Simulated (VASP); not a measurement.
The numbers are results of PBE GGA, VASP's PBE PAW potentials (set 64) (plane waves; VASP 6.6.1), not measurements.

The input files of a VASP run:

KPOINTS:
```
Automatic
0
Gamma
  4 4 4
0 0 0
```

**INCAR**
```
EDIFF=1E-6   # SCF stop (eV)
LMAXMIX=4   # l cut-off of mixed one-centre charges
NSW=60
EDIFFG=-0.02   # ionic stop
LREAL=Auto
LWAVE=.False.
PREC=Accurate
ISMEAR=1
IBRION=2
ALGO=Normal   # blocked Davidson
LASPH=.True.   # aspherical one-centre terms
SYSTEM=In8As8
ISIF=3
ENCUT=400   # plane-wave cut-off (eV)
SIGMA=0.1
GGA=PE   # PBE
NELM=100
LCHARG=.False.
```

**POSCAR**
```
In8As8
1
    0.0000000000     6.1852085227     6.1852085227
    6.1852085227     0.0000000000     6.1852085227
    6.1852085227     6.1852085227     0.0000000000
In As
8 8
Direct
  0.0000000000   0.0000000000   0.0000000000
  0.0000000000   0.0000000000   0.5000000000
  0.0000000000   0.5000000000   0.0000000000
  0.0000000000   0.5000000000   0.5000000000
  0.5000000000   0.0000000000   0.0000000000
  0.5000000000   0.0000000000   0.5000000000
  0.5000000000   0.5000000000   0.0000000000
  0.5000000000   0.5000000000   0.5000000000
  0.1250000000   0.1250000000   0.1250000000
  0.1250000000   0.1250000000   0.6250000000
  0.1250000000   0.6250000000   0.1250000000
  0.1250000000   0.6250000000   0.6250000000
  0.6250000000   0.1250000000   0.1250000000
  0.6250000000   0.1250000000   0.6250000000
  0.6250000000   0.6250000000   0.1250000000
  0.6250000000   0.6250000000   0.6250000000
```

POTCAR, in this order: In_d As (PBE.64 set). Program: vasp_std.

Output

OUTCAR:
```
 ion  position               nearest neighbor table
   1  0.000  0.000  0.000-  10 2.68  11 2.68  13 2.68   9 2.68
   2  0.000  0.000  0.500-   9 2.68  12 2.68  14 2.68  10 2.68
   3  0.000  0.500  0.000-   9 2.68  12 2.68  15 2.68  11 2.68
   4  0.000  0.500  0.500-  10 2.68  11 2.68  16 2.68  12 2.68
   5  0.500  0.000  0.000-   9 2.68  14 2.68  15 2.68  13 2.68
   6  0.500  0.000  0.500-  10 2.68  13 2.68  16 2.68  14 2.68
   7  0.500  0.500  0.000-  11 2.68  13 2.68  16 2.68  15 2.68
   8  0.500  0.500  0.500-  12 2.68  14 2.68  15 2.68  16 2.68
   9  0.125  0.125  0.125-   2 2.68   3 2.68   5 2.68   1 2.68
  10  0.125  0.125  0.625-   1 2.68   4 2.68   6 2.68   2 2.68
  11  0.125  0.625  0.125-   1 2.68   4 2.68   7 2.68   3 2.68
  12  0.125  0.625  0.625-   2 2.68   3 2.68   8 2.68   4 2.68
  13  0.625  0.125  0.125-   1 2.68   6 2.68   7 2.68   5 2.68
  14  0.625  0.125  0.625-   2 2.68   5 2.68   8 2.68   6 2.68
  15  0.625  0.625  0.125-   3 2.68   5 2.68   8 2.68   7 2.68
  16  0.625  0.625  0.625-   4 2.68   6 2.68   7 2.68   8 2.68
  LATTYP: Found a face centered cubic cell.
 ALAT       =    12.3704170454
 Subroutine PRICEL returns following result:
  LATTYP: Found a face centered cubic cell.
 ALAT       =     6.1852085227
 Subroutine GETGRP returns: Found 24 space group operations
The static configuration has the point symmetry T_d .
The dynamic configuration has the point symmetry T_d .
 Subroutine INISYM returns: Found 24 space group operations
 Subroutine IBZKPT returns following result:
 Found      8 irreducible k-points:

 Following reciprocal coordinates:
            Coordinates               Weight
  0.000000  0.000000  0.000000      1.000000
  0.250000  0.000000  0.000000      8.000000
  0.500000  0.000000  0.000000      4.000000
  0.250000  0.250000  0.000000      6.000000
  0.500000  0.250000  0.000000     24.000000
 -0.250000  0.250000  0.000000     12.000000
  0.500000  0.500000  0.000000      3.000000
 -0.250000  0.500000  0.250000      6.000000
   k-points           NKPTS =      8   k-points in BZ     NKDIM =      8   number of bands    NBANDS=     86
...
```

File OSZICAR:
```
       N       E                     dE             d eps       ncg     rms          rms(c)
DAV:   1     0.136953184872E+04    0.13695E+04   -0.53122E+04  1376   0.153E+03
DAV:   2     0.153827458259E+03   -0.12157E+04   -0.11803E+04  1392   0.433E+02
DAV:   3    -0.483628579914E+02   -0.20219E+03   -0.19345E+03  1574   0.197E+02
DAV:   4    -0.630344477548E+02   -0.14672E+02   -0.14473E+02  1632   0.523E+01
DAV:   5    -0.637415753392E+02   -0.70713E+00   -0.70417E+00  1938   0.104E+01    0.130E+01
DAV:   6    -0.618550087958E+02    0.18866E+01   -0.39007E+00  1782   0.140E+01    0.634E+00
DAV:   7    -0.617272540741E+02    0.12775E+00   -0.18817E+00  2000   0.446E+00    0.190E+00
DAV:   8    -0.617351463484E+02   -0.78923E-02   -0.29243E-01  1772   0.360E+00    0.851E-01
DAV:   9    -0.617307576150E+02    0.43887E-02   -0.27945E-02  1904   0.133E+00    0.559E-01
DAV:  10    -0.617333273609E+02   -0.25697E-02   -0.73477E-03  1852   0.339E-01    0.156E-01
DAV:  11    -0.617338031861E+02   -0.47583E-03   -0.79004E-04  1608   0.149E-01    0.569E-02
DAV:  12    -0.617338387543E+02   -0.35568E-04   -0.75346E-05  1582   0.285E-02    0.116E-02
DAV:  13    -0.617338456164E+02   -0.68621E-05   -0.12502E-05  1336   0.983E-03    0.450E-03
DAV:  14    -0.617338458318E+02   -0.21547E-06   -0.92697E-07   944   0.457E-03
   1 F= -.61733846E+02 E0= -.61734001E+02  d E =-.617338E+02
```

File OUTCAR:
```
------------------------ aborting loop because EDIFF is reached ----------------------------------------
  FORCE on cell =-STRESS in cart. coord.  units (eV):
  Direction    XX          YY          ZZ          XY          YZ          ZX
  --------------------------------------------------------------------------------------
  Total        0.0866730      0.0866730      0.0866730      0.0000000     -0.0000000      0.0000000
  in kB        0.2934278      0.2934278      0.2934278      0.0000000     -0.0000000      0.0000000
  external PRESSURE =       0.2934278 kB  Pullay stress =       0.0000000 kB
  volume of cell :      473.25
      direct lattice vectors                 reciprocal lattice vectors
     0.000000000  6.185208523  6.185208523    -0.080838018  0.080838018  0.080838018
     6.185208523  0.000000000  6.185208523     0.080838018 -0.080838018  0.080838018
     6.185208523  6.185208523  0.000000000     0.080838018  0.080838018 -0.080838018
  FREE ENERGIE OF THE ION-ELECTRON SYSTEM (eV)
  ---------------------------------------------------
  free  energy   TOTEN  =       -61.7338458318 eV

  energy  without entropy=      -61.7343118084  energy(sigma->0) =      -61.73400116

 reached required accuracy - stopping structural energy minimisation
```
(Selected blocks of OUTCAR.)

OUTCAR:
```
 val. band max:        3.8487810811   @ k =   0.0000   0.0000   0.0000

 cond. band min:       4.6610177887   @ k =   0.0000   0.0000   0.0000


 Fermi energy:         3.8582744921

 k-point     1 :       0.0000    0.0000    0.0000
  band No.  band energies     occupation
      1     -10.5631      2.00000
      2     -10.5631      2.00000
      3     -10.5631      2.00000
      4     -10.5140      2.00000
      5     -10.5139      2.00000
      6     -10.5139      2.00000
      7     -10.5139      2.00000
      8     -10.4211      2.00000
      9     -10.4211      2.00000
     10     -10.4211      2.00000
     11     -10.3962      2.00000
     12     -10.3962      2.00000
     13     -10.3962      2.00000
     14     -10.3962      2.00000
     15     -10.3962      2.00000
     16     -10.3962      2.00000
     17     -10.3962      2.00000
     18     -10.3962      2.00000
     19     -10.3576      2.00000
     20     -10.3576      2.00000
     21     -10.3576      2.00000
     22     -10.3576      2.00000
     23     -10.3576      2.00000
     24     -10.3576      2.00000
     25     -10.3496      2.00000
     26     -10.3496      2.00000
     27     -10.3496      2.00000
     28     -10.3211      2.00000
     29     -10.3211      2.00000
     30     -10.3147      2.00000
     31     -10.3147      2.00000
     32     -10.3147      2.00000
     33     -10.3147      2.00000
     34     -10.3147      2.00000
     35     -10.3147      2.00000
     36     -10.3147      2.00000
     37     -10.3147      2.00000
     38     -10.3030      2.00000
     39     -10.3030      2.00000
     40     -10.3030      2.00000
     41      -7.5969      2.00000
     42      -6.3275      2.00000
     43      -6.3275      2.00000
     44      -6.3275      2.00000
     45      -6.3275      2.00000
     46      -5.8570      2.00000
     47      -5.8570      2.00000
     48      -5.8570      2.00000
     49      -1.7098      2.00000
     50      -1.7098      2.00000
     51      -1.7098      2.00000
...
```

Unless said otherwise, spin-orbit coupling is left out, though it shifts the bands of the heavy elements here.

The cell is a supercell of zinc-blende InAs. PBE leaves InAs without a gap here: the level at the Fermi energy at Γ is only partly filled, so the two band edges printed in OUTCAR don't bound a real gap.
